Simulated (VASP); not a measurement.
Level of theory: PBE GGA, VASP's PBE PAW potentials (set 64) (plane waves; VASP).

Input for VASP

### KPOINTS
```
Automatic mesh
0
Gamma
7 7 1
0 0 0
```

**INCAR**
```
SYSTEM = TiTe2
PREC = Accurate; ENCUT = 300; LREAL = .False.
LASPH = .True.
EDIFF = 1E-6; NELM = 100; ALGO = Normal
LMAXMIX = 4
ISMEAR = 0; SIGMA = 0.1
GGA = PE
ISIF = 2
LWAVE = .False.; LCHARG = .False.
```

POSCAR:
```
TiTe2
1
    3.8770170000     0.0000000000     0.0000000000
   -1.9385090000     3.3575950000     0.0000000000
    0.0000000000     0.0000000000    17.1706300000
Ti Te
1 2
Direct
  0.0000000000   0.0000000000   0.5000000000
  0.3333330000   0.6666670000   0.5923270000
  0.6666670000   0.3333330000   0.4076730000
```

POTCAR, in this order: Ti_sv Te (PBE.64 set). Program: vasp_std.

The resulting files:

### OUTCAR
```
 ion  position               nearest neighbor table
   1  0.000  0.000  0.500-   2 2.74   3 2.74   3 2.74   2 2.74   3 2.74   2 2.74
   2  0.333  0.667  0.592-   1 2.74   1 2.74   1 2.74
   3  0.667  0.333  0.408-   1 2.74   1 2.74   1 2.74
  LATTYP: Found a hexagonal cell.
 ALAT       =     3.8770170000
 C/A-ratio  =     4.4288250477
 Subroutine PRICEL returns:
 Original cell was already a primitive cell.
 Subroutine GETGRP returns: Found 12 space group operations
The static configuration has the point symmetry D_3d.
The dynamic configuration has the point symmetry D_3d.
 Subroutine INISYM returns: Found 12 space group operations
 Subroutine IBZKPT returns following result:
 Found      8 irreducible k-points:

 Following reciprocal coordinates:
            Coordinates               Weight
  0.000000  0.000000  0.000000      1.000000
  0.142857  0.000000  0.000000      6.000000
  0.285714  0.000000  0.000000      6.000000
  0.428571  0.000000  0.000000      6.000000
  0.142857  0.142857  0.000000      6.000000
  0.285714  0.142857  0.000000     12.000000
  0.428571  0.142857  0.000000      6.000000
  0.285714  0.285714  0.000000      6.000000
   k-points           NKPTS =      8   k-points in BZ     NKDIM =      8   number of bands    NBANDS=     16
   number of dos      NEDOS =    301   number of ions     NIONS =      3
   total plane-waves  NPLWV =  56448
   dimension x,y,z NGX =    24 NGY =   24 NGZ =   98
   dimension x,y,z NGXF=    48 NGYF=   48 NGZF=  196
   ions per type =               1   2
   PREC   = accura    normal or accurate (medium, high low for compatibility)
   ISTART =      0    job   : 0-new  1-cont  2-samecut
   ICHARG =      2    charge: 1-file 2-atom 10-const
   ISPIN  =      1    spin polarized calculation?
   LNONCOLLINEAR =      F non collinear calculations
   LSORBIT =      F    spin-orbit coupling
   INIWAV =      1    electr: 0-lowe 1-rand  2-diag
   ENCUT  =  300.0 eV  22.05 Ry    4.70 a.u.   5.48  5.48 24.25*2*pi/ulx,y,z
...
```

File OSZICAR:
```
       N       E                     dE             d eps       ncg     rms          rms(c)
DAV:   1     0.119087353343E+03    0.11909E+03   -0.91110E+03   320   0.802E+02
DAV:   2    -0.373486188740E+01   -0.12282E+03   -0.12239E+03   344   0.234E+02
DAV:   3    -0.177771095473E+02   -0.14042E+02   -0.13979E+02   496   0.666E+01
DAV:   4    -0.184659614117E+02   -0.68885E+00   -0.68836E+00   344   0.150E+01
DAV:   5    -0.185214179994E+02   -0.55457E-01   -0.55454E-01   432   0.314E+00    0.120E+01
DAV:   6    -0.184338072144E+02    0.87611E-01   -0.52404E+01   368   0.445E+01    0.161E+01
DAV:   7    -0.164991998615E+02    0.19346E+01   -0.47009E+01   360   0.391E+01    0.601E+00
DAV:   8    -0.160939662239E+02    0.40523E+00   -0.19310E+00   312   0.990E+00    0.229E+00
DAV:   9    -0.160870934506E+02    0.68728E-02   -0.10864E+00   376   0.645E+00    0.174E+00
DAV:  10    -0.160610669905E+02    0.26026E-01   -0.46635E-01   336   0.474E+00    0.778E-01
DAV:  11    -0.160567500378E+02    0.43170E-02   -0.47692E-02   320   0.163E+00    0.217E-01
DAV:  12    -0.160568039445E+02   -0.53907E-04   -0.23939E-03   312   0.386E-01    0.191E-01
DAV:  13    -0.160565740076E+02    0.22994E-03   -0.89937E-04   320   0.125E-01    0.742E-02
DAV:  14    -0.160564438652E+02    0.13014E-03   -0.39698E-04   312   0.137E-01    0.329E-02
DAV:  15    -0.160564980207E+02   -0.54155E-04   -0.36091E-05   312   0.303E-02    0.278E-02
DAV:  16    -0.160565420896E+02   -0.44069E-04   -0.14829E-04   344   0.769E-02    0.340E-02
DAV:  17    -0.160565895398E+02   -0.47450E-04   -0.41965E-05   344   0.448E-02    0.779E-03
DAV:  18    -0.160566381918E+02   -0.48652E-04   -0.50231E-06   288   0.131E-02    0.953E-03
DAV:  19    -0.160566740258E+02   -0.35834E-04   -0.11065E-06   232   0.497E-03    0.783E-03
DAV:  20    -0.160566876702E+02   -0.13644E-04   -0.50274E-07   216   0.313E-03    0.383E-03
DAV:  21    -0.160566923211E+02   -0.46509E-05   -0.51510E-07   208   0.410E-03    0.863E-04
DAV:  22    -0.160566931594E+02   -0.83833E-06   -0.10411E-07   136   0.169E-03
   1 F= -.16056693E+02 E0= -.16053152E+02  d E =-.708298E-02
```

OUTCAR:
```
------------------------ aborting loop because EDIFF is reached ----------------------------------------
  FORCE on cell =-STRESS in cart. coord.  units (eV):
  Direction    XX          YY          ZZ          XY          YZ          ZX
  --------------------------------------------------------------------------------------
  Total        0.2503485      0.2503484      2.6799345     -0.0000000      0.0000000      0.0000000
  in kB        1.7944993      1.7944991     19.2097855     -0.0000003      0.0000000      0.0000000
  external PRESSURE =       7.5995946 kB  Pullay stress =       0.0000000 kB
  volume of cell :      223.52
      direct lattice vectors                 reciprocal lattice vectors
     3.877017000  0.000000000  0.000000000     0.257930259  0.148916152  0.000000000
    -1.938509000  3.357595000  0.000000000     0.000000000  0.297832228  0.000000000
     0.000000000  0.000000000 17.170630000     0.000000000  0.000000000  0.058238981
 POSITION                                       TOTAL-FORCE (eV/Angst)
 -----------------------------------------------------------------------------------
      0.00000      0.00000      8.58531        -0.000000      0.000000      0.000000
     -0.00000      2.23840     10.17063         0.000000      0.000000      0.871452
      1.93851      1.11920      7.00000        -0.000000     -0.000000     -0.871452
 -----------------------------------------------------------------------------------
    total drift:                               -0.000000     -0.000000      0.000000
  FREE ENERGIE OF THE ION-ELECTRON SYSTEM (eV)
  ---------------------------------------------------
  free  energy   TOTEN  =       -16.0566931594 eV

  energy  without entropy=      -16.0496101783  energy(sigma->0) =      -16.05315167
```
(Selected blocks of OUTCAR.)

File OUTCAR:
```
 val. band max:       -1.1316006462   @ k =   0.1429   0.0000   0.0000

 cond. band min:      -0.7256578779   @ k =   0.4286   0.0000   0.0000


 Fermi energy:        -0.7607982002

 k-point     1 :       0.0000    0.0000    0.0000
  band No.  band energies     occupation
      1     -58.3658      2.00000
      2     -34.6389      2.00000
      3     -34.6389      2.00000
      4     -34.6246      2.00000
      5     -12.7626      2.00000
      6     -11.6273      2.00000
      7      -4.7858      2.00000
      8      -2.8131      2.00000
      9      -2.8131      2.00000
     10      -1.6565      2.00000
     11      -0.5439      0.00216
     12      -0.5439      0.00216
     13      -0.0531      0.00000
     14      -0.0312      0.00000
     15      -0.0312      0.00000
     16       2.6427      0.00000

 k-point     2 :       0.1429    0.0000    0.0000
  band No.  band energies     occupation
      1     -58.3653      2.00000
      2     -34.6451      2.00000
      3     -34.6403      2.00000
      4     -34.6232      2.00000
      5     -12.5605      2.00000
      6     -11.5294      2.00000
      7      -4.5649      2.00000
      8      -3.3996      2.00000
      9      -2.7652      2.00000
     10      -1.7871      2.00000
     11      -1.2871      2.00000
     12      -1.1316      2.00000
     13      -0.3899      0.00000
     14       0.3680      0.00000
     15       0.4229      0.00000
     16       1.7284      0.00000

 k-point     3 :       0.2857    0.0000    0.0000
  band No.  band energies     occupation
      1     -58.3644      2.00000
      2     -34.6592      2.00000
      3     -34.6433      2.00000
      4     -34.6199      2.00000
      5     -12.0252      2.00000
      6     -11.3008      2.00000
      7      -4.3305      2.00000
      8      -4.0830      2.00000
      9      -3.4225      2.00000
     10      -2.7129      2.00000
     11      -1.6897      2.00000
     12      -1.5214      2.00000
     13      -0.6202      0.04673
...
```

At this cut-off the stress carries a Pulay error, which pulls relaxed volumes low. The cell holds a wide vacuum, so values per volume refer to the whole cell.  Unless said otherwise, spin-orbit coupling is left out, though it shifts the bands of the heavy elements here.

The cell is a sheet with vacuum, built from a generated structure and not relaxed: forces of 0.87 eV/Å still push the Te atoms outwards. The sheet is a metal in this run, with band 13 partly filled at some k-points, so the printed valence band maximum and conduction band minimum don't bound a gap.
